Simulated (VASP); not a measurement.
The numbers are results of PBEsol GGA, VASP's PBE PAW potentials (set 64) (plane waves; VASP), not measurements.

A VASP calculation is set up with these files.

**POSCAR**
```
GaAs
1
   -0.0000000000     2.8284858617     2.8284858617
    2.8284858617     0.0000000000     2.8284858617
    2.8284858617     2.8284858617    -0.0000000000
Ga As
1 1
Direct
  0.0000000000   0.0000000000   0.0000000000
  0.2500000000   0.2500000000   0.2500000000
```

INCAR:
```
SYSTEM = GaAs
PREC = Accurate
ENCUT = 400
EDIFF = 1E-7
NELM = 100
ALGO = Normal
LREAL = .FALSE.
LASPH = .TRUE.
ISMEAR = 0
SIGMA = 0.01
GGA = PS
LMAXMIX = 4
LWAVE = .FALSE.
LCHARG = .FALSE.
LOPTICS = .TRUE.
NBANDS = 39
NEDOS = 1001
CSHIFT = 0.1
```

File KPOINTS:
```
Automatic mesh
0
Gamma
10 10 10
0 0 0
```

POTCAR, in this order: Ga_d As (PBE.64 set). Program: vasp_std.

Output

### OSZICAR
```
       N       E                     dE             d eps       ncg     rms          rms(c)
DAV:   1     0.124015624847E+03    0.12402E+03   -0.54161E+03  4801   0.546E+02
DAV:   2     0.476233353200E+01   -0.11925E+03   -0.10474E+03  3878   0.217E+02
DAV:   3    -0.903511434288E+01   -0.13797E+02   -0.13603E+02  4447   0.432E+01
DAV:   4    -0.928747322311E+01   -0.25236E+00   -0.25224E+00  4273   0.610E+00
DAV:   5    -0.928864593441E+01   -0.11727E-02   -0.11727E-02  4421   0.414E-01    0.294E+00
DAV:   6    -0.912420171922E+01    0.16444E+00   -0.83683E-02  5299   0.374E+00    0.174E+00
DAV:   7    -0.909179699819E+01    0.32405E-01   -0.25949E-02  4616   0.779E-01    0.563E-01
DAV:   8    -0.908992967973E+01    0.18673E-02   -0.56614E-03  4270   0.398E-01    0.913E-02
DAV:   9    -0.909010538289E+01   -0.17570E-03   -0.43645E-04  4346   0.116E-01    0.565E-02
DAV:  10    -0.909012140857E+01   -0.16026E-04   -0.15792E-05  4336   0.154E-02    0.299E-02
DAV:  11    -0.909013979572E+01   -0.18387E-04   -0.10119E-05  4230   0.150E-02    0.238E-03
DAV:  12    -0.909014003074E+01   -0.23502E-06   -0.30797E-07  4727   0.199E-03    0.127E-03
DAV:  13    -0.909013999988E+01    0.30855E-07   -0.33793E-08  3924   0.689E-04
   1 F= -.90901400E+01 E0= -.90901400E+01  d E =-.413201E-33
 imaginary and real dielectric function
```

OUTCAR:
```
------------------------ aborting loop because EDIFF is reached ----------------------------------------
  FORCE on cell =-STRESS in cart. coord.  units (eV):
  Direction    XX          YY          ZZ          XY          YZ          ZX
  --------------------------------------------------------------------------------------
  Total        0.0093176      0.0093176      0.0093176      0.0000000      0.0000000     -0.0000000
  in kB        0.3298545      0.3298545      0.3298545      0.0000000      0.0000000     -0.0000000
  external PRESSURE =       0.3298545 kB  Pullay stress =       0.0000000 kB
  volume of cell :       45.26
      direct lattice vectors                 reciprocal lattice vectors
     0.000000000  2.828485862  2.828485862    -0.176773024  0.176773024  0.176773024
     2.828485862  0.000000000  2.828485862     0.176773024 -0.176773024  0.176773024
     2.828485862  2.828485862  0.000000000     0.176773024  0.176773024 -0.176773024
  FREE ENERGIE OF THE ION-ELECTRON SYSTEM (eV)
  ---------------------------------------------------
  free  energy   TOTEN  =        -9.0901399999 eV

  energy  without entropy=       -9.0901399999  energy(sigma->0) =       -9.09014000

 plasma frequency squared (from intraband transitions) (eV^2)
  --------------------------------------------------------------------------------------
       0.000      -0.000      -0.000
       0.000       0.000       0.000
       0.000      -0.000       0.000

 plasma frequency squared (from interband transitions, int dw w eps(2)(w)) (eV^2)
  --------------------------------------------------------------------------------------
     296.870       0.000      -0.000      -0.000      -0.000      -0.000
      -0.000       0.000     296.870       0.000       0.000      -0.000
      -0.000       0.000       0.000       0.000     296.870       0.000
```
(Selected blocks of OUTCAR.)

The dielectric response may not be converged in the k-mesh; for small gaps it tends to come out too large.

The compound is GaAs in the zinc blende structure. It was relaxed first.
